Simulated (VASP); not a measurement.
# Ru (I4_1/amd) in VASP: relaxation of cell and atoms with PBE

Aim: the relaxation of cell and atoms of Ru with PBE.

Program: VASP 6.6.1. These are calculated values, not measurements. Logs are shortened: lines on timing, memory, paths and dates and some standing lists are left out, and cuts for length are marked.

### Step 1. The cell of the first run

Symmetry: I4_1/amd, No. 141, tetragonal system. Conventional cell: a = 4.707 Å, b = 4.707 Å, c = 2.570 Å, α = 90.00°, β = 90.00°, γ = 90.00°. Within 3.2 Å of Ru (site symmetry -4m2) lie 10 Ru at 2.44 to 3.04 Å.

### Step 2. Relaxation of cell and atoms, PBE

File INCAR:

```
SYSTEM = Ru
PREC = Accurate
ENCUT = 500
EDIFF = 1E-7
ISMEAR = -1
SIGMA = 0.1
LREAL = .False.
LASPH = .True.
NELM = 120
ALGO = Normal
ISIF = 3
LWAVE = .False.
LCHARG = .False.
GGA = PE
IBRION = 2
NSW = 80
EDIFFG = -0.01
ISYM = 0
GGA_COMPAT = .False.
NELMIN = 4
```

File KPOINTS:

```
regular mesh
0
Gamma
  14 14 10
  0 0 0
```

File POSCAR:

```
Ru
1.0
   -2.3533498774      2.3533498774      1.2849290331
    2.3533498774     -2.3533498774      1.2849290331
    2.3533498774      2.3533498774     -1.2849290331
Ru
2
Direct
    0.0000000000      0.0000000000      0.0000000000
    0.7500000000      0.2500000000      0.5000000000
```

Potentials or basis: VASP PAW PBE potentials, release 64 (Ru_pv).

On the command line:

```bash
$ cat potpaw_PBE.64/Ru_pv/POTCAR > POTCAR
$ mpirun -np 1 vasp_std > vasp.out
```

OUTCAR:

```text
SYSTEM = Ru
   PREC = Accurate
   ENCUT = 500
   EDIFF = 1E-7
   ISMEAR = -1
   LREAL = .False.
   LASPH = .True.
   NELM = 120
   ISIF = 3
   GGA = PE
   IBRION = 2
   NSW = 80
   EDIFFG = -0.01
   ISYM = 0
   NELMIN = 4

 ion  position               nearest neighbor table
   1  0.000  0.000  0.000-   2 2.44   2 2.44   2 2.44   2 2.44   2 3.04   2 3.04   2 3.04   2 3.04

   2  0.750  0.250  0.500-   1 2.44   1 2.44   1 2.44   1 2.44   1 3.04   1 3.04   1 3.04   1 3.04

IMPORTANT INFORMATION: All symmetrisations will be switched off!
NOSYMM: (Re-)initialisation of all symmetry stuff for point group C_1.

----------------------------------------------------------------------------------------

                                     Primitive cell

  volume of cell :      28.4651

  direct lattice vectors                    reciprocal lattice vectors
    -2.353349877  2.353349877  1.284929033     0.000000000  0.212463096  0.389126549
     2.353349877 -2.353349877  1.284929033     0.212463096  0.000000000  0.389126549
     2.353349877  2.353349877 -1.284929033     0.212463096  0.212463096  0.000000000

  length of vectors
     3.567569749  3.567569749  3.567569749     0.443350920  0.443350920  0.300468191

  position of ions in fractional coordinates (direct lattice)
     0.000000000  0.000000000  0.000000000
     0.750000000  0.250000000  0.500000000

  ion indices of the primitive-cell ions
   primitive index   ion index
                 1           1
                 2           2

----------------------------------------------------------------------------------------

 KPOINTS: regular mesh

Automatic generation of k-mesh.
 Grid dimensions read from file:
 generate k-points for:   14   14   10

 Generating k-lattice:

  Cartesian coordinates                     Fractional coordinates (reciprocal lattice)
     0.000000000  0.015175935  0.027794753     0.071428571  0.000000000  0.000000000
     0.015175935  0.000000000  0.027794753     0.000000000  0.071428571  0.000000000
     0.021246310  0.021246310  0.000000000     0.000000000  0.000000000  0.100000000

  Length of vectors
     0.031667923  0.031667923  0.030046819

  Shift w.r.t. Gamma in fractional coordinates (k-lattice)
     0.000000000  0.000000000  0.000000000

 -----------------------------------------------------------------------------
|                                                                             |
|           W    W    AA    RRRRR   N    N  II  N    N   GGGG   !!!           |
|           W    W   A  A   R    R  NN   N  II  NN   N  G    G  !!!           |
|           W    W  A    A  R    R  N N  N  II  N N  N  G       !!!           |
|           W WW W  AAAAAA  RRRRR   N  N N  II  N  N N  G  GGG   !            |
|           WW  WW  A    A  R   R   N   NN  II  N   NN  G    G                |
|           W    W  A    A  R    R  N    N  II  N    N   GGGG   !!!           |
|                                                                             |
|     Your reciprocal lattice and k-lattice belong to different lattice       |
|     classes:                                                                |
|                                                                             |
|        The reciprocal lattice is body-centered tetragonal,                  |
|        whereas your k-lattice is base-centered monoclinic.                  |
|                                                                             |
|     Results are often still useful ...                                      |
|                                                                             |
 -----------------------------------------------------------------------------

 WARNING: IBZKPT: internal override: KBLOWUP is changed to .FALSE.
      ... skipping the blow-up phase ...

 Subroutine IBZKPT returns following result:
 ===========================================

 Found    984 irreducible k-points:

 Following reciprocal coordinates:
            Coordinates               Weight
  0.000000  0.000000  0.000000      1.000000
  0.071429  0.000000 -0.000000      2.000000
  0.142857  0.000000 -0.000000      2.000000
  0.214286  0.000000 -0.000000      2.000000
  0.285714  0.000000  0.000000      2.000000
  0.357143  0.000000 -0.000000      2.000000
[... 16 lines left out ...]
  0.000000  0.142857 -0.000000      2.000000
  0.071429  0.142857 -0.000000      2.000000
 [... further k-points ...]
   k-points           NKPTS =    984   k-points in BZ     NKDIM =    984   number of bands    NBANDS=     18
   number of dos      NEDOS =    301   number of ions     NIONS =      2
   total plane-waves  NPLWV =  21952
   dimension x,y,z NGX =    28 NGY =   28 NGZ =   28
   dimension x,y,z NGXF=    56 NGYF=   56 NGZF=   56
   ions per type =               2
   NGX,Y,Z   is equivalent  to a cutoff of  13.05, 13.05, 13.05 a.u.
   NGXF,Y,Z  is equivalent  to a cutoff of  26.10, 26.10, 26.10 a.u.
 SYSTEM =  Ru
   PREC   = accura    normal or accurate (medium, high low for compatibility)
   ISTART =      0    job   : 0-new  1-cont  2-samecut
   ICHARG =      2    charge: 1-file 2-atom 10-const
   ISPIN  =      1    spin polarized calculation?
   LNONCOLLINEAR =      F non collinear calculations
   LSORBIT =      F    spin-orbit coupling
   LASPH  =      T    aspherical Exc in radial PAW
   ENCUT  =  500.0 eV  36.75 Ry    6.06 a.u.   6.50  6.50  6.50*2*pi/ulx,y,z
   NELM   =    120;   NELMIN=  4; NELMDL= -5     # of ELM steps
   EDIFF  = 0.1E-06   stopping-criterion for ELM
   LREAL  =      F    real-space projection
   EDIFFG = -.1E-01   stopping-criterion for IOM
   NSW    =     80    number of steps for IOM
   IBRION =      2    ionic relax: 0-MD 1-quasi-New 2-CG
   NFREE  =      1    steps in history (QN), initial steepest desc. (CG)
   ISIF   =      3    stress and relaxation
   ISYM   =      0    0-nonsym 1-usesym 2-fastsym
   POTIM  = 0.5000    time-step for ionic-motion
   TEBEG  =    0.0;   TEEND  =   0.0 temperature during run
   PSTRESS=    0.0 pullay stress
   NELECT =      28.0000    total number of electrons
   NUPDOWN=      -1.0000    fix difference up-down
   EMIN   =  10.00;   EMAX   =-10.00  energy-range for DOS
   EFERMI =   0.00;   METHOD = LEGACY
   ISMEAR =    -1;   SIGMA  =   0.10  broadening in eV -4-tet -1-fermi 0-gaus
   EFERMI_NEDOS =   21; number of points for ismear=-14 and -15
   IALGO  =     38    algorithm
   IMIX   =      4    mixing-type and parameters
     AMIX     =   0.40;   BMIX     =  1.00
     AMIX_MAG =   1.60;   BMIX_MAG =  1.00
  volume/ion in A,a.u.               =      14.23        96.05
  Fermi-wavevector in a.u.,A,eV,Ry     =   1.628134  3.076727 36.066598  2.650820
  Thomas-Fermi vector in A             =   2.720815
   LORBIT       =      0    0 simple, 1 ext, 2 COOP (PROOUT), +10 PAW based schemes
   GGA     = PE    functional components
   LHFCALC =     F    Hartree Fock is set to
   AEXX    =    0.0000 exact exchange contribution
   IVDW    =     0    specifies the selected vdW correction
   LEPSILON=     F    determine dielectric tensor
   LRPA    =     F    only Hartree local field effects (RPA)
 conjugate gradient relaxation of ions
 non-spin polarized calculation
  energy-cutoff  :      500.00
  volume of cell :       28.47
 maximum number of plane-waves:       741
 NGX is ok and might be reduce to    28
   NGX = 13   NGY = 13   NGZ = 13

--------------------------------------- Ionic step        1  -------------------------------------------

 number of electron      28.0000002 magnetization

 Free energy of the ion-electron system (eV)
  ---------------------------------------------------
  ext. energy  EPLUGINS =         0.00000000
  ---------------------------------------------------
  free energy    TOTEN  =       -16.50646531 eV

  energy without entropy =      -16.39381225  energy(sigma->0) =      -16.45013878

------------------------ aborting loop because EDIFF is reached ----------------------------------------

  FORCE on cell =-STRESS in cart. coord.  units (eV):
  Direction    XX          YY          ZZ          XY          YZ          ZX
  --------------------------------------------------------------------------------------
  -------------------------------------------------------------------------------------
  Total        3.6198288      3.6198290      4.7710518     -0.0049587      0.0003070      0.0003068
  in kB      203.7447775    203.7447872    268.5422262     -0.2791028      0.0172810      0.0172697
  external PRESSURE =     225.3439303 kB  Pullay stress =       0.0000000 kB
[... 21 lines left out ...]
  energy  without entropy=      -16.3938122549  energy(sigma->0) =      -16.45013878

--------------------------------------- Ionic step        2  -------------------------------------------

 number of electron      28.0000002 magnetization

 E-fermi :   7.8529     XC(G=0): -12.1021

 val. band max:        7.8527652212   @ k =   0.5000   0.1429   0.5000
 cond. band min:       7.8530199156   @ k =   0.4286  -0.3571   0.2000
 fundamental gap:      0.0002546944
 Fermi energy:         7.8528672327

 k-point     1 :       0.0000    0.0000    0.0000
  band No.  band energies     occupation
      1     -34.8863      2.00000
      2     -34.8860      2.00000
      3     -34.4189      2.00000
      4     -34.4079      2.00000
      5     -34.3857      2.00000
      6     -34.3857      2.00000
[... 10 lines left out ...]
     17      10.1010      0.00000
     18      13.9221      0.00000
[... 466 lines left out ...]
      2     -34.8519      2.00000
      3     -34.5324      2.00000
      4     -34.5216      2.00000
      5     -34.3982      2.00000
      6     -34.3815      2.00000
[... 10 lines left out ...]
     17       9.7715      0.00000
     18      15.0587      0.00000

 [... further k-points ...]
[... 5 lines left out ...]
  --------------------------------------------------------------------------------------
  -------------------------------------------------------------------------------------
  Total       -7.5068400     -7.5068400     -5.7315461     -0.0003210      0.0010514      0.0010515
  in kB     -320.5067446   -320.5067442   -244.7100458     -0.0137045      0.0448907      0.0448945
  external PRESSURE =    -295.2411782 kB  Pullay stress =       0.0000000 kB
[... 53 lines left out ...]
  FREE ENERGIE OF THE ION-ELECTRON SYSTEM (eV)
  ---------------------------------------------------
  free  energy   TOTEN  =       -16.6629572843 eV

  energy  without entropy=      -16.5401683926  energy(sigma->0) =      -16.60156284

[... ionic steps 4 to 7 ...]

--------------------------------------- Ionic step        8  -------------------------------------------

 number of electron      28.0000003 magnetization

------------------------ aborting loop because EDIFF is reached ----------------------------------------

  FORCE on cell =-STRESS in cart. coord.  units (eV):
  Direction    XX          YY          ZZ          XY          YZ          ZX
  --------------------------------------------------------------------------------------
  -------------------------------------------------------------------------------------
  Total        0.1989578      0.1989579      0.2033270     -0.0054193     -0.0004829     -0.0004829
  in kB       10.3422496     10.3422555     10.5693675     -0.2817051     -0.0251009     -0.0251040
  external PRESSURE =      10.4179575 kB  Pullay stress =       0.0000000 kB
[... 57 lines left out ...]
  energy  without entropy=      -16.5827041584  energy(sigma->0) =      -16.63509274

--------------------------------------- Ionic step       10  -------------------------------------------

 number of electron      28.0000002 magnetization

 Free energy of the ion-electron system (eV)
  ---------------------------------------------------
  ext. energy  EPLUGINS =         0.00000000
  ---------------------------------------------------
  free energy    TOTEN  =       -16.68985560 eV

  energy without entropy =      -16.58499236  energy(sigma->0) =      -16.63742398

 E-fermi :  10.6732     XC(G=0): -13.2071

 val. band max:       10.6716621673   @ k =   0.3571   0.2857   0.3000
 cond. band min:      10.6747668142   @ k =   0.3571   0.3571   0.4000
 fundamental gap:      0.0031046469
 Fermi energy:        10.6732443389

 k-point     1 :       0.0000    0.0000    0.0000
  band No.  band energies     occupation
      1     -32.5537      2.00000
      2     -32.5528      2.00000
      3     -31.7175      2.00000
      4     -31.6935      2.00000
      5     -31.5731      2.00000
      6     -31.5730      2.00000
[... 10 lines left out ...]
     17      13.8137      0.00000
     18      17.8510      0.00000
[... 466 lines left out ...]
      2     -32.4935      2.00000
      3     -31.8928      2.00000
      4     -31.8699      2.00000
      5     -31.6024      2.00000
      6     -31.5686      2.00000
[... 10 lines left out ...]
     17      13.3392      0.00000
     18      19.3676      0.00000

 [... further k-points ...]
[... 5 lines left out ...]
  --------------------------------------------------------------------------------------
  -------------------------------------------------------------------------------------
  Total       -0.0067509     -0.0067508      0.0042083     -0.0055551     -0.0010704     -0.0010705
  in kB       -0.3493381     -0.3493350      0.2177704     -0.2874613     -0.0553898     -0.0553940
  external PRESSURE =      -0.1603009 kB  Pullay stress =       0.0000000 kB
[... 17 lines left out ...]
  FREE ENERGIE OF THE ION-ELECTRON SYSTEM (eV)
  ---------------------------------------------------
  free  energy   TOTEN  =       -16.6898556045 eV

  energy  without entropy=      -16.5849923605  energy(sigma->0) =      -16.63742398

 reached required accuracy - stopping structural energy minimisation
```

Wall time 58 min (1 thread of Oxide Virtual Turin-like, shared host); peak memory 0.47 GiB.

What came out:

```yaml
Free_energy: -16.6899 eV
Relaxed_volume: 15.48 Å³/atom
Relaxed_cell: a = 3.625 Å, b = 3.625 Å, c = 3.623 Å, α = 98.31°, β = 98.31°, γ = 135.32°
Space_group_after_relaxing_to_0.1_Å: I4_1/amd (No. 141)
Energy_gained_by_relaxing: 91.7 meV/atom
Ionic_steps: 10
Pressure_after_relaxing: 0.0 GPa
Largest_force_after_relaxing: 0.006 eV/Å
Band_gap_on_the_k_mesh: zero (bands 14 and 15 overlap by 1.52 eV)
```

Forces on the atoms (eV/Å):
```
Ru   0.004 -0.004  0.000
Ru  -0.004  0.004  0.000
```

The path:
```
step  energy change (eV)  largest force (eV/Å)  pressure (GPa)  volume (Å³)
   1              0.0000                0.0057           22.53        28.47
   2              0.5776                0.0045          -29.52        37.53
   3             -0.1565                0.0045           -1.84        31.02
   4             -0.1573                0.0045           -0.60        30.86
   5             -0.1573                0.0045           -0.22        30.81
   6             -0.1761                0.0064            0.21        30.82
   7             -0.1828                0.0062            1.16        30.82
   8             -0.1829                0.0064            1.04        30.82
   9             -0.1810                0.0043           -2.36        31.29
  10             -0.1834                0.0057           -0.02        30.96
```

Final structure:
```
Ru
1.0
    -2.37070    2.37075    1.37778
     2.37075   -2.37070    1.37778
     2.36972    2.36972   -1.37770
Ru
2
Direct
  0.99991 0.00009 0.00000
  0.75009 0.24991 0.50000
```

Caveat: the highest band is partly filled, so the run has too few bands.
